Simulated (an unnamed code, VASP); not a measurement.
## HfO2: VASP beside the unnamed code

Wanted: the spread between two codes on one cell, functional and k mesh. Of the first pair: The cell is taken from a series of runs on this material, whose earlier steps may have relaxed, scaled, displaced or heated it; both programs get it as it stands.

Main program and level: unnamed code; plane waves, with VASP 6.6.1 beside it; PBE.

## 1. The structure

The cell holds 3 atoms: 1 Hf and 2 O. Its edges and angles: a = 3.240 Å, b = 3.240 Å, c = 20.000 Å, α = 90.0°, β = 90.0°, γ = 120.0°. Vacuum lies along c.

## 2. The unnamed code: single point, PBE, pair 1

The unnamed code runs on its PAW soft_1 files.

With cell and atoms fixed, the geometry can't cause a difference; cores, projectors, grids and the points listed under the comparison can.

Input file input.yaml:

```yaml
crystal:
  lattice:
    - [3.24, 0.0, 0.0]
    - [-1.62, 2.80592, 0.0]
    - [0.0, 0.0, 20.0]
  atoms:
    - { symbol: Hf, position: [0.333333, 0.666667, 0.5] }
    - { symbol: O, position: [0.666667, 0.333333, 0.56125] }
    - { symbol: O, position: [0.666667, 0.333333, 0.43875] }
  periodic: [true, true, false]
kpoints:
  mp_grid: { grid: [6, 6, 1] }
hamiltonian:
  xc: pbe
  pseudopotentials: { kind: paw, paw: { folder: soft_1 } }
scf:
  occupations: { method: gaussian, width: 0.1 }
output:
  forces: true
  stress: true
  eigenvalues: true
```

Run with:

```
> dft run input.yaml --threads 4 --pin off --max-ram 16384MiB --backend cpu --events-out ev --progress --plain --runs-dir out
```

Numbers of over 12 decimals in the logs are rounded to 6 here.

What it wrote:

```text
Warning: crystal.periodic: the lattice vector that does not repeat stood 0.000° off the slab's normal, 20.000 Å along it as the deck builds it. The run solves the slab on a vector along the normal, 28.700 Å long, with every atom where it was (on the deck's vector they left 17.55 Å outside them, and the widest stretch free of ions among them is 1.23 Å). A fractional position that the run reports is one of the run's ce [...]
Warning: the atoms were moved onto the symmetric positions of the space group found under crystal.symmetry.tolerance 1.0e-5 (fractional; no operation is sought that the atoms, as they stand in a round, miss by more than twice it, and no atom is moved by as much as it), and the run uses the moved positions. Before a round's move an operation carried an atom to 4.32e-6 Å from where it should land, the largest such dist [...]
crystal.periodic: the lattice vector that does not repeat stood 0.000° off the slab's normal, 20.000 Å along it as the deck builds it. The run solves the slab on a vector along the normal, 28.700 Å long, with every atom where it was (on the deck's vector they left 17.55 Å outside them, and the widest stretch free of ions among them is 1.23 Å). A fractional position that the run reports is one of the run's cell, which [...]
Engine: dft, aarch64-unknown-linux-gnu
Pseudopotentials: kind: paw
Pseudopotential: Hf, paw, valence charge 26, recommended cutoff 420 eV (normal), soft_1/Hf.paw
Pseudopotential: O, paw, valence charge 6, recommended cutoff 420 eV (normal), soft_1/O.paw
Functional definition: PBE
  parameter kappa = 0.804
  parameter beta = 0.066725
  exchange = pbe_x(kappa = kappa, mu = beta*pi^2/3)
  correlation = pbe_c(beta = beta)
Crystal: 3 atoms, lattice volume = 260.917 Å³
Basis set: ecut = 420 eV, 5195 PW (Γ), exchange–correlation on 48×48×384 points (8 copies of the dense FFT grid, shifted against one another)
Bands: 23, of which v1, the nominal top of the filled ones, is band 19 counted from 1 (18 counted from 0)
Symmetry: 12 space group operations
Space group: P-6m2 (ITA 187), of the structure as read, at distance tolerance 6.4e-5 Å
k-points: 7 of 36 (time reversal used)
Non-local potential: Hf, projectors of the file, l = 0: 3, l = 1: 2, l = 2: 2, l = 3: 3
Non-local potential: O, projectors of the file, l = 0: 2, l = 1: 2, l = 2: 1
PAW form: soft (Blöchl's): semilocal exchange-correlation on the pseudo side does not see the compensation charge
PAW one-centre angular grid: Hf, 590 points (default); XC on 64 Gauss nodes
PAW one-centre angular grid: O, 110 points (default); XC on 64 Gauss nodes
Initial density: superposition of atomic densities (neutral atoms: chi_scale 0, normalization atom)
Initial wavefunctions: pseudopotential atomic-orbital guess
Functional: x = pbe(κ = 0.804, μ = 0.219515), c = pbe(β = 0.066725)
SCF iter   1: F=—  HF=-16864.143919 eV  |F-HF|=—  |Δ(HF+E_count)|=         —  Δρ=7.25e-2  dr2=1.73e1  ethr=3.10e-3  ⟨swp⟩=8.7  Hψ=962  notcnv=0
preconditioner: auto → Resta (q_TF=auto, 1.979 Å⁻¹)  ε∞=1.6  [insulator: Δε(μ)=5.471 eV  Ē_g=17.246 eV  σ=0.100 eV  W_gap=1.00  n_scr=18 (ndim 8)  ℏωp=13.8 eV  f_vac=0.805  D(μ)=0.00/eV (n_scr^D=0)  ε∞_Penn≈1.6  vacuum switching on, ρ_ref=2.2e-2 e/Å³]
SCF iter   2: F=—  HF=-16861.823465 eV  |F-HF|=—  |Δ(HF+E_count)|=    2.32e0  Δρ=6.79e-2  dr2=1.04e1  ethr=3.10e-3  ⟨swp⟩=5.1  Hψ=596  notcnv=0
preconditioner: auto → LDOS  [insulator: Δε(μ)=0.276 eV  Ē_g=13.337 eV  σ=0.100 eV  W_gap=0.95  n_scr=18 (ndim 8)  ℏωp=12.6 eV  f_vac=0.812  D(μ)=1.03/eV (n_scr^D=6)  ε∞_Penn≈1.9  β→1.0]
SCF iter   3: F=—  HF=-16859.999280 eV  |F-HF|=—  |Δ(HF+E_count)|=    1.82e0  Δρ=1.13e-2  dr2=5.30e-1  ethr=3.10e-3  ⟨swp⟩=5.0  Hψ=510  notcnv=0
SCF iter   4: F=—  HF=-16859.929983 eV  |F-HF|=—  |Δ(HF+E_count)|=   6.93e-2  Δρ=3.99e-3  dr2=9.04e-2  ethr=1.40e-3  ⟨swp⟩=4.0  Hψ=444  notcnv=0
SCF iter   5: F=—  HF=-16859.894070 eV  |F-HF|=—  |Δ(HF+E_count)|=   3.59e-2  Δρ=1.96e-3  dr2=2.19e-2  ethr=2.38e-4  ⟨swp⟩=2.9  Hψ=372  notcnv=0
SCF iter   6: F=—  HF=-16859.890952 eV  |F-HF|=—  |Δ(HF+E_count)|=   3.12e-3  Δρ=6.03e-4  dr2=2.67e-3  ethr=5.77e-5  ⟨swp⟩=3.1  Hψ=340  notcnv=0
SCF iter   7: F=—  HF=-16859.890218 eV  |F-HF|=—  |Δ(HF+E_count)|=   7.34e-4  Δρ=3.42e-4  dr2=5.09e-4  ethr=7.02e-6  ⟨swp⟩=3.6  Hψ=365  notcnv=0
SCF iter   8: F=—  HF=-16859.890146 eV  |F-HF|=—  |Δ(HF+E_count)|=   7.17e-5  Δρ=2.01e-4  dr2=1.73e-4  ethr=1.34e-6  ⟨swp⟩=3.0  Hψ=353  notcnv=0
SCF iter   9: F=—  HF=-16859.890111 eV  |F-HF|=—  |Δ(HF+E_count)|=   3.48e-5  Δρ=1.18e-4  dr2=5.70e-5  ethr=4.55e-7  ⟨swp⟩=3.1  Hψ=260  notcnv=0
SCF iter  10: F=—  HF=-16859.890080 eV  |F-HF|=—  |Δ(HF+E_count)|=   3.14e-5  Δρ=1.59e-5  dr2=7.39e-7  ethr=1.50e-7  ⟨swp⟩=3.3  Hψ=333  notcnv=0
SCF iter  11: F=—  HF=-16859.890080 eV  |F-HF|=—  |Δ(HF+E_count)|=   1.14e-7  Δρ=1.66e-5  dr2=7.01e-7  ethr=1.95e-9  ⟨swp⟩=4.0  Hψ=450  notcnv=0
SCF iter  12: F=-16859.890080 eV  HF=-16859.890080 eV  |F-HF|=3.13e-8  |Δ(HF+E_count)|=   1.37e-7  Δρ=3.48e-6  dr2=2.93e-8  ethr=2.63e-10  ⟨swp⟩=9.3  Hψ=1191  notcnv=0
SCF 1 converged in 12 iterations: F = -16859.890080 eV  dr2 = 2.93e-8
  greatest PAW one-centre occupation: 0.999 electrons in one spin orbital (limit 2), on the Hf atom at site 0 (counted from 0), in its partial waves of l = 0
SCF converged after 12 iterations
Free energy (F): -16859.890080 eV
Harris-Foulkes:  -16859.890080 eV  (|F-HF|=3.13e-8)
Internal energy: -16859.890080 eV  (E = F + TS)
E sigma→0 (E₀):  -16859.890080 eV
Fermi energy:    -7.238479 eV
--- Per-component energies (eV) ---
  E_band       = -868.307668
  E_kinetic    = 732.139805
  E_local      = -96745.492736  (includes V_loc(G=0)·N_el)
  E_nonlocal   = 165.463394
  E_hartree    = 47777.756220
  E_xc         = -406.551324
  E_vxc        = -433.217570  (∫ρ·V_xc dr)
  E_paw        = -8020.971842  (= ΣΔE_a)
  E_vpaw       = -142.708485  (= ΣTr[D̂ρ^β])
  E_aug_tail   = 0.001671  (compensation charges beyond the density's cutoff)
  E_ewald      = 39637.764732
  E_smearing   = -0.000000  (= −TS)
  E_closure    = 0.000000  (closes the sum)
  Σ components = -16859.890080   (vs F -16859.890080, Δ=0.00e0)
--- Forces (eV/Å), atoms counted from 1 ---
  atom   1  Hf     0.00000000    -0.00000000    -0.00000000
  atom   2  O      0.00000000    -0.00000000    -1.74394581
  atom   3  O      0.00000000    -0.00000000     1.74394581
  max |Σ_I F_I| component: 6.38e-16 eV/Å
--- 2D stress c σ (N/m, compression-positive) ---
       -9.022684       0.000000       0.000000
        0.000000      -9.022684       0.000000
        0.000000       0.000000       0.000000
  P = ½ c Tr σ = -9.0227 N/m
--- Band table (eV; the first three rows and the last of 7) ---
  k-point 0: bands = [... 15 lower, -10.8624, -9.7060, -9.7060, -8.3473, -5.0571, -3.6079, -2.8831, -2.8831]
  k-point 1: bands = [... 15 lower, -10.5608, -10.0269, -9.9816, -8.2490, -5.1736, -3.1484, -2.7153, -2.7105]
  k-point 2: bands = [... 15 lower, -10.5718, -10.4612, -9.9709, -8.2742, -6.0183, -2.5418, -2.3378, -2.1342]
  k-point 6: bands = [... 15 lower, -10.7111, -10.6549, -9.6110, -8.4473, -6.2422, -3.6671, -1.7058, -0.7525]
```

It took 1.4 s on 4 threads of Arm Neoverse V2, shared host; peak memory 0.48 GiB.

## 3. VASP: single point, PBE, pair 1

The same cell, functional, mesh and smearing now go to VASP, with its own data sets.

Lines of VASP's logs that name or quote its potential files are left out.

Input file INCAR:

```
SYSTEM = HfO2
PREC = Accurate
ENCUT = 520
EDIFF = 1E-06
NELM = 120
ISMEAR = 0
SIGMA = 0.1
LREAL = .FALSE.
ALGO = Normal
GGA = PE
NBANDS = 17
LASPH = .TRUE.
LORBIT = 11
LWAVE = .FALSE.
LCHARG = .FALSE.
ISIF = 2
LDIPOL = .TRUE.
IDIPOL = 3
DIPOL = 0.5 0.5 0.5
LVHAR = .TRUE.
GGA_COMPAT = .FALSE.
EFERMI = MIDGAP
NELMDL = -8
KPAR = 2
```

Input file POSCAR:

```
HfO2
1.0
    3.2400000000      0.0000000000      0.0000000000
   -1.6200000000      2.8059200000      0.0000000000
    0.0000000000      0.0000000000     20.0000000000
Hf O
1 2
Direct
    0.3333330000      0.6666670000      0.5000000000
    0.6666663333      0.3333336667      0.5612500000
    0.6666663333      0.3333336667      0.4387500000
```

Input file KPOINTS:

```
Automatic mesh
0
Gamma
6 6 1
0 0 0
```

PAW data sets: Hf_pv and O (PBE family, release 64).

Run with:

```
> mpirun -np 2 vasp_std
```

What it wrote:

```text
[banner, memory and clock lines left out]
running    2 mpi-ranks, on    1 nodes
 distrk:  each k-point on    1 cores,    2 groups
 distr:  one band on    1 cores,    1 groups

 POSCAR found type information on POSCAR HfO
 POSCAR found :  2 types and       3 ions
 LDA part: xc-table for (Slater+PW92), standard interpolation
 POSCAR, INCAR and KPOINTS ok, starting setup
 FFT: planning ... GRIDC
 FFT: planning ... GRID_SOFT
 FFT: planning ... GRID
 WAVECAR not read
 entering main loop
       N       E                     dE             d eps       ncg     rms          rms(c)
DAV:   1     0.126482477995E+03    0.12648E+03   -0.11077E+04   294   0.101E+03
DAV:   2    -0.182325063528E+02   -0.14471E+03   -0.14093E+03   319   0.229E+02
DAV:   3    -0.334851883785E+02   -0.15253E+02   -0.15193E+02   298   0.751E+01
DAV:   4    -0.336988435269E+02   -0.21366E+00   -0.21298E+00   358   0.970E+00
DAV:   5    -0.337013466093E+02   -0.25031E-02   -0.25013E-02   323   0.102E+00
DAV:   6    -0.337014111397E+02   -0.64530E-04   -0.64526E-04   348   0.160E-01
DAV:   7    -0.337014136179E+02   -0.24782E-05   -0.24780E-05   340   0.283E-02
DAV:   8    -0.337014137223E+02   -0.10438E-06   -0.10435E-06   316   0.581E-03    0.381E+01
DAV:   9    -0.281819352076E+02    0.55195E+01   -0.28753E+01   281   0.344E+01    0.398E+01
DAV:  10    -0.279830080935E+02    0.19893E+00   -0.17345E+00   282   0.785E+00    0.361E+01
DAV:  11    -0.279082584114E+02    0.74750E-01   -0.21363E+00   289   0.114E+01    0.287E+01
DAV:  12    -0.277746249279E+02    0.13363E+00   -0.28233E-01   279   0.428E+00    0.270E+00
DAV:  13    -0.277724425868E+02    0.21823E-02   -0.17110E-02   316   0.806E-01    0.182E+00
DAV:  14    -0.277717529468E+02    0.68964E-03   -0.18102E-03   315   0.268E-01    0.558E-01
[...]
DAV:  18    -0.277717377163E+02   -0.35651E-04   -0.66321E-06   253   0.115E-02    0.289E-02
DAV:  19    -0.277717714533E+02   -0.33737E-04   -0.42178E-06   268   0.926E-03    0.273E-03
DAV:  20    -0.277717936608E+02   -0.22207E-04   -0.93957E-07   229   0.442E-03    0.453E-03
DAV:  21    -0.277718025362E+02   -0.88754E-05   -0.30899E-07   222   0.229E-03    0.538E-03
DAV:  22    -0.277718062185E+02   -0.36823E-05   -0.17556E-07   205   0.157E-03    0.148E-03
DAV:  23    -0.277718082218E+02   -0.20033E-05   -0.55993E-08   180   0.775E-04    0.424E-04
DAV:  24    -0.277718099490E+02   -0.17272E-05   -0.62680E-08   171   0.661E-04    0.103E-03
DAV:  25    -0.277718108349E+02   -0.88594E-06   -0.28744E-08   173   0.532E-04
   1 F= -.27771811E+02 E0= -.27771811E+02  d E =-.110438E-42
```

OUTCAR, selected parts (step 3):

```text
ion  position               nearest neighbor table
   1  0.333  0.667  0.500-   2 2.24   3 2.24   2 2.24   3 2.24   2 2.24   3 2.24
   2  0.667  0.333  0.561-   1 2.24   1 2.24   1 2.24
   3  0.667  0.333  0.439-   1 2.24   1 2.24   1 2.24

  LATTYP: Found a hexagonal cell.
 ALAT       =     3.2400000000
 C/A-ratio  =     6.1728395062

 Subroutine GETGRP returns: Found 12 space group operations
 (whereof 12 operations were pure point group operations)

The static configuration has the point symmetry D_3h.

 Found      7 irreducible k-points:

   k-points           NKPTS =      7   k-points in BZ     NKDIM =      7   number of bands    NBANDS=     17

   dimension x,y,z NGX =    24 NGY =   24 NGZ =  150
   dimension x,y,z NGXF=    48 NGYF=   48 NGZF=  300

   ENCUT  =  520.0 eV  38.22 Ry    6.18 a.u.   6.02  6.02 37.19*2*pi/ulx,y,z

   NELECT =      22.0000    total number of electrons

 k-points in reciprocal lattice and weights: Automatic mesh
   0.00000000  0.00000000  0.00000000       0.028
   0.16666667  0.00000000  0.00000000       0.167
   0.33333333  0.00000000  0.00000000       0.167
   0.50000000  0.00000000  0.00000000       0.083
   0.16666667  0.16666667  0.00000000       0.167
   0.33333333  0.16666667  0.00000000       0.333
   0.33333333  0.33333333  0.00000000       0.056

 dipolmoment           0.000000      0.000000     -0.000000 electrons x Angstroem

 average (electrostatic) potential at core
       1 -48.1260       2 -79.6457       3 -79.6457

 E-fermi :  -4.9655

 k-point     1 :       0.0000    0.0000    0.0000
  band No.  band energies     occupation
    ...
      7      -8.5826      2.00000
      8      -8.5826      2.00000
      9      -7.4532      2.00000
     10      -7.4532      2.00000
     11      -6.0654      2.00000
     12      -2.8286      0.00000
     13      -1.3459      0.00000
     14      -0.6299      0.00000
     15      -0.6299      0.00000
     16       0.0501      0.00000
    ...

 k-point     2 :       0.1667    0.0000    0.0000
  band No.  band energies     occupation
    ...
      7      -9.1154      2.00000
      8      -8.2853      2.00000
      9      -7.7672      2.00000
     10      -7.7221      2.00000
     11      -5.9638      2.00000
     12      -2.9227      0.00000
     13      -0.8895      0.00000
     14      -0.4681      0.00000
     15      -0.4635      0.00000
     16      -0.0228      0.00000
    ...

 k-point     3 :       0.3333    0.0000    0.0000
  band No.  band energies     occupation
    ...
      7      -8.6634      2.00000
      8      -8.2971      2.00000
      9      -8.1882      2.00000
     10      -7.6998      2.00000
     11      -5.9839      2.00000
     12      -3.7627      0.00000
     13      -0.2939      0.00000
     14      -0.0848      0.00000
     15       0.1019      0.00000
     16       1.3950      0.00000
    ...

  Total       -5.5788224     -5.5788132     -4.6217427      0.0000000     -0.0000000      0.0000000
  in kB      -49.1589759    -49.1588950    -40.7254651      0.0000000     -0.0000000      0.0000000
  external PRESSURE =     -46.3477787 kB  Pullay stress =       0.0000000 kB

  energy-cutoff  :      520.00
  volume of cell :      181.82
      direct lattice vectors                 reciprocal lattice vectors
     3.240000000  0.000000000  0.000000000     0.308641975  0.178194674  0.000000000
    -1.620000000  2.805920000  0.000000000     0.000000000  0.356389348  0.000000000
     0.000000000  0.000000000 20.000000000     0.000000000  0.000000000  0.050000000

 POSITION                                       TOTAL-FORCE (eV/Angst)
 -----------------------------------------------------------------------------------
     -0.00000      1.87061     10.00000         0.000000     -0.000000      0.000000
      1.62000      0.93531     11.22500        -0.000000      0.000000     -1.866965
      1.62000      0.93531      8.77500        -0.000000     -0.000000      1.866965
 -----------------------------------------------------------------------------------
    total drift:                                0.004248     -0.002355      0.000000

  FREE ENERGIE OF THE ION-ELECTRON SYSTEM (eV)
  ---------------------------------------------------
  free  energy   TOTEN  =       -27.7718108349 eV

  energy  without entropy=      -27.7718108349  energy(sigma->0) =      -27.77181083

 vacuum level on the upper side and lower side of the slab         2.307         2.307

 total charge
# of ion       s       p       d       tot
------------------------------------------
    1        0.292   6.466   1.374   8.133
    2        1.569   3.379   0.000   4.949
    3        1.569   3.379   0.000   4.949
--------------------------------------------------
tot          3.431  13.224   1.374  18.030

[... 3 further parts left out ...]
```

The run ends at a pressure of -4.63 GPa, with forces up to 1.9 eV/Å.

## 4. Comparison

Known differences besides the potentials themselves: the unnamed code cuts the interaction across the vacuum, VASP repeats the sheet with a dipole correction (LDIPOL); the data sets hold 38 valence electrons in the unnamed code (on its PAW soft_1 files) and 22 in VASP; the cutoff is 420 eV in the unnamed code and 520 eV in VASP. Total energies have different zeros and are not compared.

Compared:

```
              quantity  unnamed  VASP  difference
gap on the k mesh (eV)   1.989  1.951      +0.037
```

Forces (eV/Å; atoms numbered as in POSCAR):

```
atom       unnamed x, y, z          VASP x, y, z
 Hf1   0.000, 0.000, 0.000   0.000, 0.000, 0.000
  O2  0.000, 0.000, -1.744  0.000, 0.000, -1.867
  O3   0.000, 0.000, 1.744   0.000, 0.000, 1.867
```

The forces differ by 58 meV/Å r.m.s., which is 6.6 % of the r.m.s. force of 0.880 eV/Å (both taken over all components). A gap on the mesh is an upper bound, since the band edges may lie between its points; neither run holds spin-orbit coupling, which can move the band edges of a compound of Hf. Where the cell holds vacuum, a pressure given here is an average over it and none of the material.

## 5. Other set-ups

Further runs change the set-up of one program: the unnamed code's method, potentials or start, or VASP's data sets, cutoff or form of LDA. The table gives the unnamed code less VASP for each quantity, since a change that brings one quantity closer may part another.

```
                                run  r.m.s. force difference (meV/Å)  gap on the k mesh (eV)
                           as above                               58                   0.037
VASP with the data sets Hf_sv and O                               36                   0.038
```

## 6. The unnamed code: relaxation, PBE

This run makes the geometry at which the two programs are then compared.

The structure compared here is the end of the unnamed-code relaxation.

input.yaml, the sections that differ from step 2:

```yaml
crystal:
  lattice:
    - [3.0246007359, 0.0, 0.0]
    - [-1.512300368, 2.6193810736, 0.0]
    - [0.0, 0.0, 28.7]
  atoms:
    - { symbol: Hf, position: [0.3333333333, 0.6666666667, 0.3484320557] }
    - { symbol: O, position: [0.6666666667, 0.3333333333, 0.3893997522] }
    - { symbol: O, position: [0.6666666667, 0.3333333333, 0.3074643592] }
  periodic: [true, true, false]
kpoints:
  mp_grid: { grid: [12, 12, 1] }
scf:
  occupations: { method: fixed }
relax:
  adjacent_minimum: "off"
  f_tol: 0.001
  max_steps: 60
# hamiltonian, output: as in step 2
```

Run with:

```
> dft run input.yaml --threads 4 --pin off --max-ram 16384MiB --backend cpu --events-out ev --progress --plain --runs-dir out
```

What it wrote:

```text
[...]
--- Relaxed structure (4 steps of the walk, 4 accepted, 0 SCFs on fresh bases) ---
  F+E_penalty+E_count = -16860.08570132 eV   max|allowed force component| = 1.541e-4 eV/Å
  cell:  # Å, volume = 227.3781 Å³
    - [3.024601, 2.8867533068567832e-11, 0.0]
    - [-1.512300, 2.619381, 0.0]
    - [0.0, 0.0, 28.7]
  atoms:
    - { symbol: Hf, position: [0.333333, 0.666667, 0.3484320557] }
    - { symbol: O, position: [0.666667, 0.333333, 0.389613] }
    - { symbol: O, position: [0.666667, 0.333333, 0.307251] }
[key lines of the parts left out:]
SCF converged after 4 iterations
Free energy (F): -16860.085701 eV
Fermi energy:    -8.454681 eV
P = ½ c Tr σ = 8.1834 N/m
```

Run time: 11 s. Hardware: 4 threads of Arm Neoverse V2, shared host; peak memory 0.53 GiB.

(Part 1 of 2 ends here.)

[Lines on the potential files, build, host, timing and source positions are cut from VASP's logs without a mark.]

[Logs are printed without paths, hosts, clocks, repeated set-up lines and the standing remarks that a program may print on its own settings, such as how far it seeks lower states.]

[Hosts, paths, dates, database ids (printed as entryN), source tags and the programs' standing remarks are cut or masked in the printed files.]

[VASP runs that did not converge can be left out without a line of their own.]
